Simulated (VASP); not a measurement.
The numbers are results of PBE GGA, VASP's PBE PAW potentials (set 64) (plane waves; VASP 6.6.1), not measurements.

The input files of a VASP run:

File KPOINTS:
```
K-points
0
G
14 14 8
0 0 0
```

POSCAR:
```
Re
1
    1.3497720000    -2.3483580000     0.0000000000
    1.3497720000     2.3483580000     0.0000000000
    0.0000000000     0.0000000000     4.4494970000
Re
2
Direct
  0.3333330000   0.6666670000   0.2500000000
  0.6829170000   0.3495830000   0.7500000000
```

**INCAR**
```
SYSTEM = Re
PREC = Accurate; ENCUT = 400; LREAL = .FALSE.
LASPH = .TRUE.
EDIFF = 1E-6; NELM = 100; ALGO = Normal
LMAXMIX = 6
ISMEAR = 1; SIGMA = 0.1
GGA = PE
ISIF = 2
LWAVE = .FALSE.; LCHARG = .FALSE.
```

POTCAR, in this order: Re (PBE.64 set). Program: vasp_std.

Output

OUTCAR:
```
 ion  position               nearest neighbor table
   1  0.333  0.667  0.250-   2 2.70   2 2.70   2 2.72   2 2.72   2 2.74   2 2.74
   2  0.683  0.350  0.750-   1 2.70   1 2.70   1 2.72   1 2.72   1 2.74   1 2.74
  LATTYP: Found a base centered orthorhombic cell.
 ALAT       =     2.6995440000
 B/A-ratio  =     1.7398182804
 C/A-ratio  =     1.6482402213
 Subroutine PRICEL returns:
 Original cell was already a primitive cell.
 Subroutine GETGRP returns: Found  4 space group operations
The static configuration has the point symmetry C_1 .
 The point group associated with its full space group is C_2h.
The dynamic configuration has the point symmetry C_1 .
 Subroutine INISYM returns: Found  4 space group operations
 Subroutine IBZKPT returns following result:
 Found    500 irreducible k-points:

 Following reciprocal coordinates:
            Coordinates               Weight
  0.000000  0.000000  0.000000      1.000000
  0.071429  0.000000  0.000000      2.000000
  0.000000  0.071429  0.000000      2.000000
  0.142857  0.000000  0.000000      2.000000
  0.000000  0.142857  0.000000      2.000000
  0.214286  0.000000  0.000000      2.000000
  0.000000  0.214286  0.000000      2.000000
  0.285714  0.000000  0.000000      2.000000
  0.000000  0.285714  0.000000      2.000000
  0.357143  0.000000  0.000000      2.000000
  0.000000  0.357143  0.000000      2.000000
  0.428571  0.000000  0.000000      2.000000
  0.000000  0.428571  0.000000      2.000000
  0.500000  0.000000  0.000000      1.000000
  0.000000  0.500000  0.000000      1.000000
  0.071429  0.071429  0.000000      2.000000
  0.142857  0.071429  0.000000      2.000000
  0.071429  0.142857  0.000000      2.000000
  0.214286  0.071429  0.000000      2.000000
  0.071429  0.214286  0.000000      2.000000
  0.285714  0.071429  0.000000      2.000000
  0.071429  0.285714  0.000000      2.000000
  0.357143  0.071429  0.000000      2.000000
  0.071429  0.357143  0.000000      2.000000
  0.428571  0.071429  0.000000      2.000000
  0.071429  0.428571  0.000000      2.000000
  0.500000  0.071429  0.000000      2.000000
  0.071429  0.500000  0.000000      2.000000
 -0.428571  0.071429  0.000000      2.000000
  0.071429 -0.428571  0.000000      2.000000
 -0.357143  0.071429  0.000000      2.000000
  0.071429 -0.357143  0.000000      2.000000
 -0.285714  0.071429  0.000000      2.000000
  0.071429 -0.285714  0.000000      2.000000
 -0.214286  0.071429  0.000000      2.000000
  0.071429 -0.214286  0.000000      2.000000
 -0.142857  0.071429  0.000000      2.000000
  0.071429 -0.142857  0.000000      2.000000
 -0.071429  0.071429  0.000000      2.000000
  0.142857  0.142857  0.000000      2.000000
   k-points           NKPTS =    500   k-points in BZ     NKDIM =    500   number of bands    NBANDS=     11
   number of dos      NEDOS =    301   number of ions     NIONS =      2
   total plane-waves  NPLWV =   9720
   dimension x,y,z NGX =    18 NGY =   18 NGZ =   30
   dimension x,y,z NGXF=    36 NGYF=   36 NGZF=   60
   ions per type =               2
   PREC   = accura    normal or accurate (medium, high low for compatibility)
   ISTART =      0    job   : 0-new  1-cont  2-samecut
   ICHARG =      2    charge: 1-file 2-atom 10-const
   ISPIN  =      1    spin polarized calculation?
   LNONCOLLINEAR =      F non collinear calculations
   LSORBIT =      F    spin-orbit coupling
   INIWAV =      1    electr: 0-lowe 1-rand  2-diag
   ENCUT  =  400.0 eV  29.40 Ry    5.42 a.u.   4.42  4.42  7.26*2*pi/ulx,y,z
   NELM   =    100;   NELMIN=  2; NELMDL= -5     # of ELM steps
   EDIFF  = 0.1E-05   stopping-criterion for ELM
...
```

File OSZICAR:
```
       N       E                     dE             d eps       ncg     rms          rms(c)
DAV:   1     0.181381622290E+02    0.18138E+02   -0.61848E+03 21246   0.143E+03
DAV:   2    -0.220541404726E+02   -0.40192E+02   -0.34743E+02 19071   0.329E+02
DAV:   3    -0.258443315891E+02   -0.37902E+01   -0.31722E+01 19398   0.152E+02
DAV:   4    -0.260313660485E+02   -0.18703E+00   -0.16549E+00 19651   0.170E+01
DAV:   5    -0.260395220143E+02   -0.81560E-02   -0.76432E-02 19116   0.225E+00    0.465E+01
DAV:   6    -0.250916664068E+02    0.94786E+00   -0.81207E-01 20322   0.279E+01    0.203E+01
DAV:   7    -0.247312517221E+02    0.36041E+00   -0.68900E-01 21134   0.245E+01    0.547E-01
DAV:   8    -0.247193097284E+02    0.11942E-01   -0.92673E-03 21218   0.100E+00    0.162E-01
DAV:   9    -0.247185690939E+02    0.74063E-03   -0.52844E-04 20876   0.240E-01    0.373E-02
DAV:  10    -0.247185837977E+02   -0.14704E-04   -0.48214E-05 18169   0.611E-02    0.515E-03
DAV:  11    -0.247185839906E+02   -0.19292E-06   -0.21258E-07 10009   0.205E-02
   1 F= -.24718584E+02 E0= -.24718643E+02  d E =0.178170E-03
```

OUTCAR:
```
------------------------ aborting loop because EDIFF is reached ----------------------------------------
  FORCE on cell =-STRESS in cart. coord.  units (eV):
  Direction    XX          YY          ZZ          XY          YZ          ZX
  --------------------------------------------------------------------------------------
  Total        4.9694239      4.6655716      3.2342338     -0.1034640      0.0000000      0.0000000
  in kB      282.2610780    265.0024009    183.7030456     -5.8767085      0.0000000      0.0000000
  external PRESSURE =     243.6555082 kB  Pullay stress =       0.0000000 kB
  volume of cell :       28.21
      direct lattice vectors                 reciprocal lattice vectors
     1.349772000 -2.348358000  0.000000000     0.370432932 -0.212914726  0.000000000
     1.349772000  2.348358000  0.000000000     0.370432932  0.212914726  0.000000000
     0.000000000  0.000000000  4.449497000     0.000000000  0.000000000  0.224744505
 POSITION                                       TOTAL-FORCE (eV/Angst)
 -----------------------------------------------------------------------------------
      1.34977      0.78279      1.11237         0.246229     -0.011469      0.000000
      1.39364     -0.78279      3.33712        -0.246229      0.011469     -0.000000
 -----------------------------------------------------------------------------------
    total drift:                               -0.000000     -0.000001     -0.000000
  FREE ENERGIE OF THE ION-ELECTRON SYSTEM (eV)
  ---------------------------------------------------
  free  energy   TOTEN  =       -24.7185839906 eV

  energy  without entropy=      -24.7187621608  energy(sigma->0) =      -24.71864338
```
(Selected blocks of OUTCAR.)

The compound is Re in the hcp structure. The cell was not relaxed at this level, atoms are displaced from their ideal sites.
